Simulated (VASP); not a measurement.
A VASP calculation is set up with these files.

INCAR:
```
! general
SYSTEM   =  CsF
PREC     =  Accurate
ENCUT    =  520   ! plane-wave cut-off (eV)
LREAL    =  .FALSE.   ! projection in real space or not
LASPH    =  .TRUE.

! electronic loop
EDIFF    =  1E-6   ! SCF stop (eV)
NELM     =  100
ALGO     =  Normal   ! blocked Davidson
LMAXMIX  =  4

! smearing
ISMEAR   =  0
SIGMA    =  0.05   ! width (eV)

! functional
GGA      =  PE

! ions
ISIF     =  2

! output
LWAVE    =  .FALSE.
LCHARG   =  .FALSE.
```

### POSCAR
```
CsF
1
    0.0000000000     3.0050000000     3.0050000000
    3.0050000000     0.0000000000     3.0050000000
    3.0050000000     3.0050000000     0.0000000000
Cs F
1 1
Direct
  0.0000000000   0.0000000000   0.0000000000
  0.5000000000   0.5000000000   0.5000000000
```

KPOINTS:
```
kpoints
0
M
  4 4 4
```

POTCAR, in this order: Cs_sv F (PBE.64 set). Program: vasp_std.

Translate this PBE calculation to the unnamed code.

One equivalent input (not run):
Unnamed-code input:
```yaml
crystal:
  lattice:
    - [0.0000000, 3.0050000, 3.0050000]
    - [3.0050000, 0.0000000, 3.0050000]
    - [3.0050000, 3.0050000, 0.0000000]
  atoms:
    - { symbol: Cs, position: [0.0000000, 0.0000000, 0.0000000] }
    - { symbol: F, position: [0.5000000, 0.5000000, 0.5000000] }
kpoints:
  mp_grid: { grid: [4, 4, 4], shift: [0.5, 0.5, 0.5] }
hamiltonian:
  xc: pbe
  pseudopotentials: { kind: paw }
scf:
  occupations: { method: gaussian, width: 0.05 }
  max_iter: 100
output: { forces: true, stress: true, eigenvalues: true }
```
What does not carry over: each code has its own PAW files, so the cut-off isn't converted (ENCUT is set for VASP's; basis.ecutwfc is left out, and the unnamed code then takes the one that its files recommend); the unnamed code stops its SCF on the density residual and VASP on the energy change (EDIFF); an even Monkhorst-Pack mesh in KPOINTS is shifted by half a step.

The compound is CsF in the rock salt structure. The cell was not relaxed at this level. The k-mesh is coarse (spacing up to 0.45 per Å, 2π included), so the numbers may not be converged in it. The run is one of a series of settings (KPOINTS 4×4×4 Monkhorst-Pack mesh against the base run), some of them coarse on purpose.
